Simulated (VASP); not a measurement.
A convergence study with VASP on SiC (zinc blende): one setting is varied, all else stays as given below, so the limit is that of these other settings.

```
CSi
1.0
    0.00000     2.18000     2.18000
    2.18000     0.00000     2.18000
    2.18000     2.18000     0.00000
Si C
1 1
Cartesian
  0.00000   0.00000   0.00000
  1.09000   1.09000   1.09000
```

Computed with PBE GGA, VASP's PBE PAW potentials (set 64) (plane waves; VASP). The tightest run used: 700 eV cut-off, 20×20×20 Γ-centred mesh, Gaussian smearing of 0.010 eV, potentials Si C.

Task: The settings run are 4×4×4 mesh; 6×6×6 mesh; 8×8×8 mesh; 10×10×10 mesh; 12×12×12 mesh; 14×14×14 mesh; 16×16×16 mesh; 18×18×18 mesh; 20×20×20 mesh. From which on does the mean ε∞ stay within 0.05  of the tightest run?

Result: From 10×10×10 mesh on: it is off by 0.04 there and by no more than 0.05 in any finer run, while 8×8×8 mesh is off by 0.15.
| setting | mean ε∞ | highest Γ mode without LO–TO splitting, i.e. TO (cm⁻¹) | irreducible k-points | difference judged () |
|---|---|---|---|---|
| 4×4×4 mesh | 9.42 | 789.4 | 8 | 2.45 |
| 6×6×6 mesh | 7.56 | 787.1 | 16 | 0.59 |
| 8×8×8 mesh | 7.11 | 786.8 | 29 | 0.15 |
| 10×10×10 mesh | 7.00 | 786.7 | 47 | 0.04 |
| 12×12×12 mesh | 6.97 | 786.7 | 72 | 0.01 |
| 14×14×14 mesh | 6.97 | 786.7 | 104 | 0.00 |
| 16×16×16 mesh | 6.96 | 786.7 | 145 | 0.00 |
| 18×18×18 mesh | 6.96 | 786.7 | 195 | 0.00 |
| 20×20×20 mesh | 6.96 | 786.7 | 256 | 0.00 |

Left out are rungs that failed or repeat a setting and relaxations that didn't move; long series are thinned to 24 rows.

The compound is SiC in the zinc blende structure. The cell was not relaxed at this level.
